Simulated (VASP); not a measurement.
# From one sheet to two: 1T-HfS2 monolayer, part 9 of 9

Aim: relax 1T-HfS2 monolayer, place its levels against the vacuum, then find how two sheets stack and bind.

VASP 6.6.1, plane waves and PAW; the level of theory is named at each step.

So far. Step 12 (A rigid stacking): Energy at zero smearing: -132.16473 eV. Step 13 (Relaxing the bilayer): The run ended after 15 ionic steps, 0.001 eV below its first step, once the forces on the free atoms met EDIFFG = -0.004.

### Step 14. Levels and bands of the bilayer

Level of this step: r2SCAN with rVV10; plane waves and PAW (Hf, S) (VASP).

The same static run as for one sheet shows what the neighbour does to the levels.

Contents of INCAR:

```
SYSTEM = HfS2
PREC = Normal
ENCUT = 350
EDIFF = 1E-06
NELM = 120
ISMEAR = 0
SIGMA = 0.03
LREAL = .FALSE.
ALGO = Normal
METAGGA = R2SCAN
LUSE_VDW = .TRUE.
IVDW_NL = 2
BPARAM = 11.95
CPARAM = 0.0093
LASPH = .TRUE.
NBANDS = 22
LORBIT = 11
LWAVE = .FALSE.
LCHARG = .FALSE.
KPAR = 4
IDIPOL = 3
LDIPOL = .TRUE.
DIPOL = 0.5 0.5 0.5
LVHAR = .TRUE.
LVACPOTAV = .TRUE.
NEDOS = 1500
```

Contents of POSCAR:

```
HfS2
1.0
    3.6158916081      0.0000000000      0.0000000000
   -1.8079458040      3.1314539899      0.0000000000
    0.0000000000      0.0000000000     25.8354922768
Hf S
2 4
Direct
    0.0000000000      0.0000000000      0.3857807634
    0.0000000000      0.0000000000      0.6142192366
    0.3333333300      0.6666666700      0.3302401768
    0.6666666700      0.3333333300      0.4413340383
    0.3333333300      0.6666666700      0.5586659617
    0.6666666700      0.3333333300      0.6697598232
```

Contents of KPOINTS:

```
Automatic mesh
0
Gamma
12 12 1
0 0 0
```

Contents of KPOINTS_OPT:

```
Line mode
14
Line-mode
Reciprocal
  0.00000000   0.00000000   0.00000000 GAMMA
  0.50000000   0.00000000   0.00000000 M

  0.50000000   0.00000000   0.00000000 M
  0.33333333   0.33333333   0.00000000 K

  0.33333333   0.33333333   0.00000000 K
  0.00000000   0.00000000   0.00000000 GAMMA
```

The projector-augmented-wave data sets are Hf and S (PBE family, release 64).

Launch:

```
$ mpirun -np 4 vasp_std
```

What it wrote:

```text
[... set-up lines as in an earlier step ...]
 entering main loop
       N       E                     dE             d eps       ncg     rms          rms(c)
Total rVV10 correction in eV:      0.8970161    43.7812764
Total rVV10 correction in eV:      0.8970161    43.7812764
Total rVV10 correction in eV:      0.8970161    43.7812764
Total rVV10 correction in eV:      0.8970161    43.7812764
DAV:   1     0.100283136336E+03    0.10028E+03   -0.94651E+03   836   0.822E+02
DAV:   2    -0.113140708462E+03   -0.21342E+03   -0.20615E+03  1274   0.187E+02
DAV:   3    -0.138118831330E+03   -0.24978E+02   -0.24732E+02  1054   0.747E+01
DAV:   4    -0.138852467105E+03   -0.73364E+00   -0.73054E+00  1124   0.149E+01
DAV:   5    -0.138875606474E+03   -0.23139E-01   -0.23127E-01  1108   0.257E+00    0.205E+01
Total rVV10 correction in eV:      0.9218241    43.7828744
Total rVV10 correction in eV:      0.9218241    43.7828744
Total rVV10 correction in eV:      0.9218241    43.7828744
Total rVV10 correction in eV:      0.9218241    43.7828744
DAV:   6    -0.132194175774E+03    0.66814E+01   -0.88800E+00   992   0.136E+01    0.147E+01
Total rVV10 correction in eV:      0.9294639    43.7822041
Total rVV10 correction in eV:      0.9294639    43.7822041
Total rVV10 correction in eV:      0.9294639    43.7822041
Total rVV10 correction in eV:      0.9294639    43.7822041
DAV:   7    -0.132143462547E+03    0.50713E-01   -0.15596E+00  1210   0.580E+00    0.434E+00
Total rVV10 correction in eV:      0.9324634    43.7821165
Total rVV10 correction in eV:      0.9324634    43.7821165
Total rVV10 correction in eV:      0.9324634    43.7821165
Total rVV10 correction in eV:      0.9324634    43.7821165
DAV:   8    -0.132167283327E+03   -0.23821E-01   -0.11455E-01  1064   0.182E+00    0.170E+00
Total rVV10 correction in eV:      0.9353459    43.7820716
Total rVV10 correction in eV:      0.9353459    43.7820716
Total rVV10 correction in eV:      0.9353459    43.7820716
Total rVV10 correction in eV:      0.9353459    43.7820716
DAV:   9    -0.132171733838E+03   -0.44505E-02   -0.82807E-03  1208   0.488E-01    0.852E-01
Total rVV10 correction in eV:      0.9379112    43.7820000
Total rVV10 correction in eV:      0.9379112    43.7820000
Total rVV10 correction in eV:      0.9379112    43.7820000
Total rVV10 correction in eV:      0.9379112    43.7820000
DAV:  10    -0.132173431653E+03   -0.16978E-02   -0.17351E-03  1092   0.253E-01    0.248E-01
Total rVV10 correction in eV:      0.9394217    43.7819039
Total rVV10 correction in eV:      0.9394217    43.7819039
Total rVV10 correction in eV:      0.9394217    43.7819039
Total rVV10 correction in eV:      0.9394217    43.7819039
DAV:  11    -0.132174063971E+03   -0.63232E-03   -0.52917E-04  1112   0.131E-01    0.871E-02
Total rVV10 correction in eV:      0.9401593    43.7817881
Total rVV10 correction in eV:      0.9401593    43.7817881
Total rVV10 correction in eV:      0.9401593    43.7817881
Total rVV10 correction in eV:      0.9401593    43.7817881
DAV:  12    -0.132174388032E+03   -0.32406E-03   -0.11905E-04  1032   0.582E-02    0.578E-02
Total rVV10 correction in eV:      0.9409715    43.7816141
Total rVV10 correction in eV:      0.9409715    43.7816141
Total rVV10 correction in eV:      0.9409715    43.7816141
Total rVV10 correction in eV:      0.9409715    43.7816141
DAV:  13    -0.132174851970E+03   -0.46394E-03   -0.13915E-04   974   0.605E-02    0.230E-02
Total rVV10 correction in eV:      0.9412344    43.7815317
Total rVV10 correction in eV:      0.9412344    43.7815317
Total rVV10 correction in eV:      0.9412344    43.7815317
Total rVV10 correction in eV:      0.9412344    43.7815317
DAV:  14    -0.132174999023E+03   -0.14705E-03   -0.18767E-05  1072   0.269E-02    0.174E-02
Total rVV10 correction in eV:      0.9416606    43.7813688
Total rVV10 correction in eV:      0.9416606    43.7813688
Total rVV10 correction in eV:      0.9416606    43.7813688
Total rVV10 correction in eV:      0.9416606    43.7813688
DAV:  15    -0.132175299854E+03   -0.30083E-03   -0.45360E-05   932   0.394E-02    0.150E-02
Total rVV10 correction in eV:      0.9418889    43.7812921
Total rVV10 correction in eV:      0.9418889    43.7812921
Total rVV10 correction in eV:      0.9418889    43.7812921
Total rVV10 correction in eV:      0.9418889    43.7812921
DAV:  16    -0.132175414781E+03   -0.11493E-03   -0.20589E-05   872   0.296E-02    0.169E-02
Total rVV10 correction in eV:      0.9420102    43.7812701
Total rVV10 correction in eV:      0.9420102    43.7812701
Total rVV10 correction in eV:      0.9420102    43.7812701
Total rVV10 correction in eV:      0.9420102    43.7812701
DAV:  17    -0.132175459278E+03   -0.44497E-04   -0.55661E-06   912   0.191E-02    0.760E-03
Total rVV10 correction in eV:      0.9421913    43.7812657
Total rVV10 correction in eV:      0.9421913    43.7812657
Total rVV10 correction in eV:      0.9421913    43.7812657
Total rVV10 correction in eV:      0.9421913    43.7812657
DAV:  18    -0.132175587376E+03   -0.12810E-03   -0.61944E-05   914   0.409E-02    0.131E-02
Total rVV10 correction in eV:      0.9421960    43.7812660
Total rVV10 correction in eV:      0.9421960    43.7812660
Total rVV10 correction in eV:      0.9421960    43.7812660
Total rVV10 correction in eV:      0.9421960    43.7812660
DAV:  19    -0.132175593601E+03   -0.62247E-05   -0.24072E-06   812   0.112E-02    0.697E-03
Total rVV10 correction in eV:      0.9421963    43.7812674
Total rVV10 correction in eV:      0.9421963    43.7812674
Total rVV10 correction in eV:      0.9421963    43.7812674
Total rVV10 correction in eV:      0.9421963    43.7812674
DAV:  20    -0.132175608449E+03   -0.14848E-04   -0.94770E-07   646   0.798E-03    0.109E-03
Total rVV10 correction in eV:      0.9421678    43.7812907
Total rVV10 correction in eV:      0.9421678    43.7812907
Total rVV10 correction in eV:      0.9421678    43.7812907
Total rVV10 correction in eV:      0.9421678    43.7812907
DAV:  21    -0.132175648783E+03   -0.40334E-04   -0.32641E-06   858   0.143E-02    0.634E-03
Total rVV10 correction in eV:      0.9421586    43.7813063
Total rVV10 correction in eV:      0.9421586    43.7813063
Total rVV10 correction in eV:      0.9421586    43.7813063
Total rVV10 correction in eV:      0.9421586    43.7813063
DAV:  22    -0.132175654999E+03   -0.62160E-05   -0.60094E-07   626   0.630E-03    0.443E-03
Total rVV10 correction in eV:      0.9421593    43.7812969
Total rVV10 correction in eV:      0.9421593    43.7812969
Total rVV10 correction in eV:      0.9421593    43.7812969
Total rVV10 correction in eV:      0.9421593    43.7812969
DAV:  23    -0.132175661840E+03   -0.68415E-05   -0.42446E-07   586   0.586E-03    0.140E-03
Total rVV10 correction in eV:      0.9421562    43.7812929
Total rVV10 correction in eV:      0.9421562    43.7812929
Total rVV10 correction in eV:      0.9421562    43.7812929
Total rVV10 correction in eV:      0.9421562    43.7812929
DAV:  24    -0.132175667763E+03   -0.59233E-05   -0.84728E-07   666   0.697E-03    0.232E-03
Total rVV10 correction in eV:      0.9421569    43.7812893
Total rVV10 correction in eV:      0.9421569    43.7812893
Total rVV10 correction in eV:      0.9421569    43.7812893
Total rVV10 correction in eV:      0.9421569    43.7812893
DAV:  25    -0.132175669326E+03   -0.15628E-05   -0.14926E-07   502   0.364E-03    0.118E-03
Total rVV10 correction in eV:      0.9421563    43.7812869
Total rVV10 correction in eV:      0.9421563    43.7812869
Total rVV10 correction in eV:      0.9421563    43.7812869
Total rVV10 correction in eV:      0.9421563    43.7812869
DAV:  26    -0.132175670380E+03   -0.10539E-05   -0.77632E-08   454   0.272E-03    0.478E-04
Total rVV10 correction in eV:      0.9421567    43.7812854
Total rVV10 correction in eV:      0.9421567    43.7812854
Total rVV10 correction in eV:      0.9421567    43.7812854
Total rVV10 correction in eV:      0.9421567    43.7812854
DAV:  27    -0.132175670709E+03   -0.32861E-06   -0.79079E-08   442   0.306E-03
 [... a notice as in an earlier step ...]

Total rVV10 correction in eV:      0.9421565    43.7812846
Total rVV10 correction in eV:      0.9421565    43.7812846
Total rVV10 correction in eV:      0.9421565    43.7812846
Total rVV10 correction in eV:      0.9421565    43.7812846
Total rVV10 correction in eV:      0.9421566    43.7812853
Total rVV10 correction in eV:      0.9421566    43.7812853
Total rVV10 correction in eV:      0.9421566    43.7812853
Total rVV10 correction in eV:      0.9421566    43.7812853
   1 F= -.13217567E+03 E0= -.13217567E+03  d E =-.111690E-11
 Start KPOINTS_OPT (optional k-point list driver)
k-point batch [1-19\42]
       N       E                     dE             ncg
DAV:   1    -0.280014825757E-01   -0.96407E+04      836
DAV:   2    -0.383842706422E+04   -0.38384E+04     1270
DAV:   3    -0.428254651311E+04   -0.44412E+03     1052
DAV:   4    -0.429594416558E+04   -0.13398E+02     1162
DAV:   5    -0.429640895879E+04   -0.46479E+00     1148
DAV:   6    -0.429642278085E+04   -0.13822E-01     1202
DAV:   7    -0.429642310067E+04   -0.31982E-03     1168
DAV:   8    -0.429642310988E+04   -0.92115E-05      946
DAV:   9    -0.429642311016E+04   -0.28489E-06      688
[...]
k-point batch [39-42\42]
       N       E                     dE             ncg
DAV:   1     0.110862983729E+05   -0.15967E+03      176
DAV:   2     0.102964571477E+05   -0.78984E+03      270
DAV:   3     0.101952425902E+05   -0.10121E+03      240
DAV:   4     0.101921564954E+05   -0.30861E+01      236
DAV:   5     0.101920341988E+05   -0.12230E+00      260
DAV:   6     0.101920324287E+05   -0.17701E-02      236
DAV:   7     0.101920323541E+05   -0.74644E-04      260
DAV:   8     0.101920323525E+05   -0.15815E-05      182
DAV:   9     0.101920323524E+05   -0.62435E-07      148
```

Run time: 4 min. Hardware: 4 MPI ranks of Intel Xeon Platinum 8488C (Sapphire Rapids), shared host; peak memory 1.5 GiB.

From OUTCAR (step 14):

```text
   NELECT =      32.0000    total number of electrons

 E-fermi :  -2.1052

 k-point     1 :       0.0000    0.0000    0.0000
  band No.  band energies     occupation
    ...
     12      -2.6418      2.00000
     13      -2.3006      2.00000
     14      -2.3006      2.00000
     15      -2.2365      2.00000
     16      -2.2365      2.00000
     17       0.1006      0.00000
     18       0.1007      0.00000
     19       0.1214      0.00000
     20       0.1214      0.00000
     21       0.9080      0.00000
    ...

  Total       -0.0337376     -0.0337376     -0.0649162     -0.0000000     -0.0000000     -0.0000000
  in kB       -0.1847762     -0.1847762     -0.3555376     -0.0000000     -0.0000000     -0.0000000
  external PRESSURE =      -0.2416967 kB  Pullay stress =       0.0000000 kB

 POSITION                                       TOTAL-FORCE (eV/Angst)
 -----------------------------------------------------------------------------------
      0.00000      0.00000      9.96684         0.000000      0.000000      0.002774
      0.00000      0.00000     15.86866         0.000000     -0.000000     -0.002774
     -0.00000      2.08764      8.53192         0.000000     -0.000000     -0.002390
      1.80795      1.04382     11.40208         0.000000      0.000000     -0.000669
     -0.00000      2.08764     14.43341        -0.000000      0.000000      0.000669
      1.80795      1.04382     17.30357        -0.000000      0.000000      0.002390
 -----------------------------------------------------------------------------------
    total drift:                               -0.000000     -0.000000     -0.000000

  FREE ENERGIE OF THE ION-ELECTRON SYSTEM (eV)
  ---------------------------------------------------
  free  energy   TOTEN  =      -132.1756707088 eV

  energy  without entropy=     -132.1756707088  energy(sigma->0) =     -132.17567071

 vacuum level on the upper side and lower side of the slab         4.440         4.440

[... 9 parts as in an earlier step ...]

[... 9 further parts left out ...]
```

This step gave:

| Item | Value |
| --- | --- |
| electronic cycles | 27 |
| Fermi energy | -2.105 eV |
| least direct gap on mesh and path | 2.337 eV |
| vacuum levels | 4.44, 4.44 eV |
| ionisation potentials of the upper and lower face | 6.677, 6.677 eV |
| electron affinities of the upper and lower face | 5.154, 5.154 eV |

The electronic bands at the labelled points (eV, zero at the valence-band top; v1 is the highest filled band, c1 the lowest empty one):

| point | v4 | v3 | v2 | v1 | c1 | c2 | c3 | c4 |
| --- | --- | --- | --- | --- | --- | --- | --- | --- |
| Γ | -0.06 | -0.06 | 0.00 | 0.00 | 2.34 | 2.34 | 2.36 | 2.36 |
| 0.54 of the way | -1.05 | -0.95 | -0.76 | -0.44 | 1.90 | 1.96 | 3.78 | 3.82 |
| M | -1.61 | -1.21 | -1.08 | -1.08 | 1.52 | 1.60 | 4.48 | 4.49 |
| 0.54 of the way | -2.11 | -1.93 | -1.54 | -1.32 | 2.43 | 2.55 | 4.22 | 4.23 |
| K | -2.00 | -1.87 | -1.87 | -1.74 | 3.08 | 3.18 | 3.92 | 3.92 |
| 0.54 of the way | -1.50 | -1.47 | -0.61 | -0.42 | 2.67 | 2.77 | 2.88 | 3.03 |
| Γ | -0.06 | -0.06 | 0.00 | 0.00 | 2.34 | 2.34 | 2.36 | 2.36 |

Of the projections kept (Hf, S), the largest for each band there; the rest of the weight can lie on other orbitals:

| point | v4 | v3 | v2 | v1 | c1 | c2 | c3 | c4 |
| --- | --- | --- | --- | --- | --- | --- | --- | --- |
| Γ | S 0.94 | S 0.94 | S 0.93 | S 0.93 | Hf 0.99 | Hf 0.99 | Hf 0.99 | Hf 0.99 |
| M | S 0.84 | S 0.82 | S 0.85 | S 0.82 | Hf 0.86 | Hf 0.83 | Hf 1.00 | Hf 1.00 |
| K | S 0.77 | S 0.67 | S 0.67 | S 0.77 | Hf 0.99 | Hf 0.99 | Hf 0.84 | Hf 0.84 |
| Γ | S 0.94 | S 0.94 | S 0.93 | S 0.93 | Hf 0.99 | Hf 0.99 | Hf 0.99 | Hf 0.99 |

Zero at the Fermi level. Planar average of the electrostatic potential against height:

height (Å), planar average of the electrostatic potential (eV) and a bar from the least value:
```
      0.0       6.55 ##############################
      0.5       6.55 ##############################
      1.0       6.55 ##############################
      1.5       6.55 ##############################
      2.0       6.55 ##############################
      2.5       6.55 ##############################
      3.0       6.55 ##############################
      3.5       6.55 ##############################
      4.0       6.55 ##############################
      4.5       6.55 ##############################
      5.0       6.55 ##############################
      5.5       6.54 ##############################
      6.0       6.53 ##############################
      6.5       6.49 ##############################
      7.0       6.25 #############################
      7.5       4.99 ###########################
      8.0      -1.42 ################
      8.5      -9.66 #
      9.0      -7.23 #####
      9.5      -5.38 ########
     10.0      -6.75 ######
     10.5      -5.13 #########
     11.0      -7.96 ####
     11.5      -9.14 #
     12.0      -0.04 ##################
     12.5       5.24 ############################
     13.0       5.92 #############################
     13.5       4.43 ##########################
     14.0      -3.61 ############
     14.5      -9.94 
     15.0      -6.22 #######
     15.5      -5.83 #######
     16.0      -6.61 ######
     16.5      -4.91 #########
     17.0      -8.92 ##
     17.5      -7.96 ####
     18.0       1.86 #####################
     18.5       5.63 ############################
     19.0       6.37 ##############################
     19.5       6.51 ##############################
     20.0       6.54 ##############################
     20.5       6.54 ##############################
     21.0       6.55 ##############################
     21.5       6.55 ##############################
     22.0       6.55 ##############################
     22.5       6.55 ##############################
     23.0       6.55 ##############################
     23.5       6.55 ##############################
     24.0       6.55 ##############################
     24.5       6.55 ##############################
     25.0       6.55 ##############################
     25.5       6.55 ##############################
```

Density of states in the PAW spheres, an atom over height of the layer and energy from the Fermi level.

Values in states/eV, 22 rows by 6 columns, each cell a mean:
```
0.00 0.00 0.00 0.00 0.00 0.00
0.02 0.00 0.02 0.02 0.00 0.02
0.24 0.05 0.25 0.25 0.05 0.24
0.53 0.20 0.54 0.54 0.20 0.53
0.70 0.37 0.71 0.71 0.37 0.70
0.70 0.43 0.64 0.64 0.43 0.70
0.37 0.35 0.40 0.40 0.35 0.37
0.84 0.90 0.80 0.80 0.90 0.84
0.95 1.49 0.98 0.98 1.49 0.95
0.46 0.62 0.36 0.36 0.62 0.46
0.68 0.84 0.58 0.58 0.84 0.68
0.42 0.62 0.50 0.50 0.62 0.42
0.29 0.49 0.38 0.38 0.49 0.29
0.17 0.29 0.19 0.19 0.29 0.17
0.07 0.12 0.07 0.07 0.12 0.07
0.00 0.00 0.00 0.00 0.00 0.00
0.00 0.00 0.00 0.00 0.00 0.00
0.00 0.00 0.00 0.00 0.00 0.00
0.00 0.00 0.00 0.00 0.00 0.00
0.00 0.00 0.00 0.00 0.00 0.00
0.00 0.00 0.00 0.00 0.00 0.00
0.00 0.00 0.00 0.00 0.00 0.00
```
Columns: height of the layer (Å) from 8.5 to 17.3 (not evenly spaced); rows upwards: energy from the Fermi level (eV) from -7.9 to 0.5.

The map of layer states is cut here 0.5 eV above the Fermi level, so it leaves out the states above that.

The vacuum level lies 6.68 eV above the highest filled level at the upper face; both faces agree, as the slab has next to no dipole.

The program found no field-free point at its default tolerance, but its printed level agrees with the flat part of the planar average.

### Step 15. Putting the energies together

This step: monolayer and bilayer, r2SCAN + rVV10; plane waves and PAW (VASP 6.6.1).

No new run; the numbers come from the runs before.

Numbers from this step:

| Property | Result |
| --- | --- |
| polarisability per area of the slab or monolayer | 0.3676 Å |
| gap with spin orbit | 1.522 eV |
| binding energy | -17.28 meV/Å² |
| interlayer gap | 3.031 Å |
| bilayer gap | 1.522 eV |
| bilayer level below vacuum | 6.677 eV |
| lattice a | 3.616 Å |
| lattice b | 3.616 Å |
| thickness | 2.868 Å |
| monolayer gap | 1.591 eV |
| ionisation potential at the upper face | 6.689 eV |

VASP counts both for electrons: a positive EFIELD is a field along -c, and a positive dipole, in electrons times A, points along -c. Field, by row:

| EFIELD (eV/Å) | dipole along z of the monolayer (e Å) | energy change of the monolayer (eV) |
| --- | --- | --- |
| -0.1 | -0.02891 | -0.001447 |
| 0 | 0 | 0 |
| 0.1 | 0.02891 | -0.001448 |

Rigid sheets, 3.1 Å apart. Stackings, by row:

| stacking | energy above the lowest (meV/Å²) |
| --- | --- |
| same orientation, shift 0.00 0.00 | 0 |
| turned by 180 degrees, shift 0.33 0.67 | 0.8742 |
| same orientation, shift 0.67 0.33 | 1.722 |
| turned by 180 degrees, shift 0.00 0.00 | 12.18 |
| same orientation, shift 0.33 0.67 | 12.21 |

The polarisability is the slope of the dipole against the field, as a volume for each unit of area.

### Step 16. Summary of results

| Item | Value |
| --- | --- |
| lattice a | 3.62 Å |
| monolayer gap | 1.59 eV |
| gap with spin orbit | 1.52 eV |
| binding energy | -17.3 meV/Å² |
| interlayer gap | 3.03 Å |
| bilayer gap | 1.52 eV |
| polarisability per area of the slab or monolayer | 0.368 Å |

What this shows: The monolayer relaxes to a = 3.616 Å and has a gap of 1.59 eV (1.52 eV with spin-orbit coupling). The ionisation potential is 6.69 eV at both faces. Of 5 rigid stackings the lowest has the upper sheet in the same orientation and shifted by (0.00, 0.00) in cell vectors, and the highest lies 12.2 meV/Å² above it. Relaxed, the sheets lie 3.03 Å apart and bind by 17.3 meV/Å². The second sheet narrows the gap, to 1.52 eV. All runs are without spin polarisation. The bilayer keeps the monolayer's lattice, and only high-symmetry stackings were tried. Semilocal gaps are too small. Levels against the vacuum, binding and the bilayer's gap are without spin-orbit coupling.

[Lines on the potential files, build, host, timing and source positions are cut from VASP's logs without a mark.]

[Logs are printed without paths, hosts, clocks, repeated set-up lines and the standing remarks that a program may print on its own settings, such as how far it seeks lower states.]

[Hosts, paths, dates, database ids (printed as entryN), source tags and the programs' standing remarks are cut or masked in the printed files.]

[Runs that stopped without an error message from VASP are left out.]

[In band tables of VASP the shares of atoms and orbitals are scaled to a sum of 1 inside the atoms' spheres.]
